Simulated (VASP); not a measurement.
These are vdW-DF2, VASP's PBE PAW potentials (set 64) (plane waves; VASP) values and carry that method's errors.

A VASP calculation is set up with these files.

### POSCAR
```
Mg3Sb2
1
    2.3367718139    -4.0474076778     0.0000000000
    2.3367718139     4.0474076778     0.0000000000
    0.0000000000     0.0000000000     7.5047623586
Mg Sb
3 2
Direct
  0.0000000000   0.0000000000   0.0000000000
  0.3333330000   0.6666670000   0.6311496480
  0.6666670000   0.3333330000   0.3688503520
  0.3333330000   0.6666670000   0.2316527614
  0.6666670000   0.3333330000   0.7683472386
```

File KPOINTS:
```
k-points along high-symmetry lines
10
Line-mode
Reciprocal
  0.000000   0.000000   0.000000 ! GAMMA
  0.500000  -0.000000   0.000000 ! M

  0.500000  -0.000000   0.000000 ! M
  0.333333   0.333333   0.000000 ! K

  0.333333   0.333333   0.000000 ! K
  0.000000   0.000000   0.000000 ! GAMMA

  0.000000   0.000000   0.000000 ! GAMMA
  0.000000   0.000000   0.500000 ! A

  0.000000   0.000000   0.500000 ! A
  0.500000  -0.000000   0.500000 ! L

  0.500000  -0.000000   0.500000 ! L
  0.333333   0.333333   0.500000 ! H

  0.333333   0.333333   0.500000 ! H
  0.000000   0.000000   0.500000 ! A

  0.500000  -0.000000   0.500000 ! L
  0.500000  -0.000000   0.000000 ! M

  0.333333   0.333333   0.500000 ! H
  0.333333   0.333333   0.000000 ! K
```

**INCAR**
```
SYSTEM = Mg3Sb2
PREC = Accurate
ENCUT = 520
EDIFF = 1E-7
NELM = 100
ALGO = Normal
LREAL = .FALSE.
LASPH = .TRUE.
ISMEAR = 0
SIGMA = 0.05
GGA = ML
ZAB_VDW = -1.8867
LUSE_VDW = .TRUE.
AGGAC = 0.0
LMAXMIX = 4
LWAVE = .FALSE.
LCHARG = .FALSE.
LORBIT = 11
ICHARG = 11
```

POTCAR, in this order: Mg Sb (PBE.64 set). Program: vasp_std. Read from the step before: CHGCAR.

What VASP printed:

### OSZICAR
```
       N       E                     dE             d eps       ncg     rms          rms(c)
DAV:   1     0.556685913619E+02    0.55669E+02   -0.51090E+03  2160   0.993E+02
DAV:   2     0.226672193508E+00   -0.55442E+02   -0.51274E+02  2676   0.133E+02
DAV:   3    -0.366769268368E+01   -0.38944E+01   -0.35305E+01  2880   0.350E+01
DAV:   4    -0.375460225378E+01   -0.86910E-01   -0.86680E-01  2552   0.519E+00
DAV:   5    -0.375576983271E+01   -0.11676E-02   -0.11675E-02  2640   0.791E-01
DAV:   6    -0.375580050994E+01   -0.30677E-04   -0.30677E-04  2616   0.117E-01
DAV:   7    -0.375580163293E+01   -0.11230E-05   -0.11229E-05  2672   0.214E-02
DAV:   8    -0.375580168265E+01   -0.49724E-07   -0.49305E-07  2432   0.392E-03
   1 F= -.37558017E+01 E0= -.37557913E+01  d E =-.208409E-04
```

OUTCAR:
```
 val. band max:        3.7848416559   @ k =   0.0000   0.0000   0.0000

 cond. band min:       3.9903020337   @ k =   0.5000   0.0000   0.3333



 k-point     1 :       0.0000    0.0000    0.0000
  band No.  band energies     occupation
      1      -5.9997      2.00000
      2      -5.0091      2.00000
      3      -0.6253      2.00000
      4       2.9621      2.00000
      5       2.9621      2.00000
      6       3.5552      2.00000
      7       3.5552      2.00000
      8       3.7848      1.99747
      9       4.5801      0.00000
     10       5.1476      0.00000
     11       7.1136      0.00000
     12       7.1136      0.00000

 k-point     2 :       0.0556    0.0000    0.0000
  band No.  band energies     occupation
      1      -5.9810      2.00000
      2      -4.9979      2.00000
      3      -0.6001      2.00000
      4       2.7402      2.00000
      5       2.9038      2.00000
      6       3.2739      2.00000
      7       3.5571      2.00000
      8       3.7662      1.99961
      9       4.8676      0.00000
     10       5.3454      0.00000
     11       6.9066      0.00000
     12       7.1584      0.00000

 k-point     3 :       0.1111    0.0000    0.0000
  band No.  band energies     occupation
      1      -5.9253      2.00000
      2      -4.9658      2.00000
      3      -0.5248      2.00000
      4       2.2416      2.00000
      5       2.7598      2.00000
      6       2.7822      2.00000
      7       3.5426      2.00000
      8       3.7047      2.00000
      9       5.3298      0.00000
     10       5.6996      0.00000
     11       6.6390      0.00000
     12       7.2732      0.00000

 k-point     4 :       0.1667    0.0000    0.0000
  band No.  band energies     occupation
      1      -5.8351      2.00000
      2      -4.9167      2.00000
      3      -0.4008      2.00000
      4       1.6707      2.00000
      5       2.2742      2.00000
      6       2.5794      2.00000
      7       3.4918      2.00000
...
```

The density is held fixed in this step, so its total energy and stress have no physical meaning. Unless said otherwise, spin-orbit coupling is left out, though it shifts the bands of the heavy elements here.

The compound is Mg3Sb2 in the a-la2o3 structure. It was relaxed first, which changed the volume by +9 %.
